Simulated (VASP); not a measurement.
Wanted: the native input for a VASP 6.6.1 run.

```yaml
Task: single point
Functional: PBE
Potentials_or_basis: VASP PAW PBE potentials, release 64 (Br, N, Sn_d)
Cutoff: 520 eV
k_mesh: 4 × 4 × 2
Occupations: methfessel-paxton, width 0.112 eV
Spin: no spin polarisation
Dipole_correction: no
Further_INCAR_settings: ALGO = Normal; EDIFF = 1e-07; NBANDS = 35
```

The structure of SnBrN lies in POSCAR:

```
SnBrN
1.0
    4.1480470000      0.0742100000      0.1010260000
    0.0641940000      3.5490210000      0.0810950000
    0.2121380000      0.1968560000      8.8739060000
Br N Sn
2 2 2
Direct
    0.2447215494      0.2378088487      0.3360812761
    0.7847545622      0.7344059003      0.6475159574
    0.2402629737      0.2905395410      0.9441071259
    0.7617702515      0.7405908522      0.0345610133
    0.2384353991      0.8180470199      0.0996853361
    0.7507514350      0.2552989998      0.8763168230
```

The cell was built by a generator and needn't be a form met in nature.

These files were run (other wordings do the same):

INCAR

```
SYSTEM = SnBrN
ALGO = Normal
EDIFF = 1E-7
ENCUT = 520
GGA = PE
ISIF = 2
ISMEAR = 1
LASPH = .True.
LCHARG = .True.
LELF = .True.
LREAL = .False.
LVHAR = .True.
LWAVE = .False.
NBANDS = 35
NELM = 100
PREC = Accurate
SIGMA = 0.112
```

KPOINTS

```
k-points
0
Gamma
  4 4 2
  0 0 0
```

Potentials or basis: VASP PAW PBE potentials, release 64 (Br, N, Sn_d).

Launch:

```sh
$ cat potpaw_PBE.64/Br/POTCAR potpaw_PBE.64/N/POTCAR potpaw_PBE.64/Sn_d/POTCAR > POTCAR
$ mpirun -np 1 vasp_std > vasp.out
```

Results of the run:

* Pressure: 1.8 GPa
* Largest force: 1.590 eV/Å
* Band gap on the k mesh: 0.54 eV, direct

Caveat: the k mesh is coarse (spacing up to 0.44 Å⁻¹), so the values aren't converged; spin-orbit coupling is left out, which moves the levels of the heavy elements; forces of over 1 eV/Å show positions far from the minimum, so gaps and moduli don't describe the material at rest.

Wall time 2.3 min on 1 thread of Intel(R) Xeon(R) Platinum 8175M CPU @ 2.50GHz (Skylake/Cascade Lake) (shared host), peak memory 0.28 GiB.
